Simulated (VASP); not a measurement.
# GeNH₂Br: screened Coulomb integrals of an active space by constrained RPA

GeNH₂Br, molecule in box, 5 atoms in the cell. PBE, constrained RPA for the effective Coulomb interaction; PAW potentials N_GW, Ge_d_GW, Br_GW, H_GW (PBE set).

Room added around the molecule (Å): 8; Target states: HOMO-1 to LUMO+1; Empty bands asked for: 347; Cutoff of the response function (eV): 80.

## Input

INCAR.step1:
```
SYSTEM = GeH2BrN
  ENCUT = 420
  PREC = Accurate
  ISMEAR = -1
  SIGMA = 0.02
  LASPH = .True.
  EDIFF = 1E-7
  GGA = PE
  ALGO = Normal
  NELM = 150
  LWAVE = .True.
  LCHARG = .False.
```

INCAR.step2, as INCAR.step1 but for:
```
- NELM = 150
+ NELM = 40
+ NELMIN = 12
+ NBANDS = 361
+ LOPTICS = .True.
```

INCAR.step3:
```
SYSTEM = GeH2BrN
ENCUT = 420
PREC = Accurate
ISMEAR = -1
SIGMA = 0.02
LASPH = .TRUE.
GGA = PE
ALGO = CRPA
NBANDS = 364
ENCUTGW = 80
PRECFOCK = Fast
LOCALIZED_BASIS = BLOCH
LWAVE = .FALSE.
LCHARG = .FALSE.
NCRPA_BANDS = 13 14 15 16
NTARGET_STATES = 13 14 15 16
```

KPOINTS:
```
k-points
0
Gamma
  1 1 1
```

POSCAR:
```
GeH2BrN
1.0
   11.2000000000      0.0000000000      0.0000000000
    0.0000000000     10.1300000000      0.0000000000
    0.0000000000      0.0000000000     10.1700000000
N Ge Br H
1 1 1 2
Direct
    0.4323928600      0.5412882600      0.4412684400
    0.4410089200      0.3949407700      0.5430186900
    0.6429464300      0.4244077000      0.6068731600
    0.5002946500      0.6050592300      0.4265880100
    0.3570535700      0.5665399800      0.3931268400
```

Commands (each step's output is kept before the next begins):
```
cat potpaw_PBE.64/N_GW/POTCAR potpaw_PBE.64/Ge_d_GW/POTCAR potpaw_PBE.64/Br_GW/POTCAR potpaw_PBE.64/H_GW/POTCAR > POTCAR
cp INCAR.step1 INCAR
mpirun -np 4 vasp_std > vasp.out
cp INCAR.step2 INCAR
mpirun -np 4 vasp_std > vasp.out
cp INCAR.step3 INCAR
mpirun -np 4 vasp_std > vasp.out
```

## Result

- Screened Coulomb integral, mean over all pairs of target states (eV): 5.96
- Bare Coulomb integral, mean over all pairs (eV): 7.15
- Screened exchange between different states, mean (eV): 0.29
- Bare exchange between different states, mean (eV): 0.50

Target levels:

| Band | Energy (eV) | Occupation |
|---|---|---|
| 13 | -6.26 | 1.00 |
| 14 | -5.99 | 1.00 |
| 15 | -2.31 | 0.00 |
| 16 | -0.86 | 0.00 |

Screened density-density integrals (eV):

| Band | 13 | 14 | 15 | 16 |
|---|---|---|---|---|
| 13 | 7.00 | 6.11 | 5.90 | 5.35 |
| 14 | 6.11 | 6.88 | 5.93 | 5.67 |
| 15 | 5.90 | 5.93 | 6.73 | 5.56 |
| 16 | 5.35 | 5.67 | 5.56 | 5.67 |

Screened exchange integrals (eV):

| Band | 13 | 14 | 15 | 16 |
|---|---|---|---|---|
| 13 | 7.00 | 0.22 | 0.49 | 0.09 |
| 14 | 0.22 | 6.88 | 0.29 | 0.45 |
| 15 | 0.49 | 0.29 | 6.73 | 0.21 |
| 16 | 0.09 | 0.45 | 0.21 | 5.67 |

Bare density-density integrals (eV):

| Band | 13 | 14 | 15 | 16 |
|---|---|---|---|---|
| 13 | 9.50 | 7.46 | 6.75 | 6.07 |
| 14 | 7.46 | 8.53 | 7.00 | 6.69 |
| 15 | 6.75 | 7.00 | 8.48 | 6.65 |
| 16 | 6.07 | 6.69 | 6.65 | 6.67 |

VASP 6.6.1 took 271 s on 4 cores (Intel Xeon Platinum 8259CL @ 2.50GHz (Skylake/Cascade Lake)), a shared host.
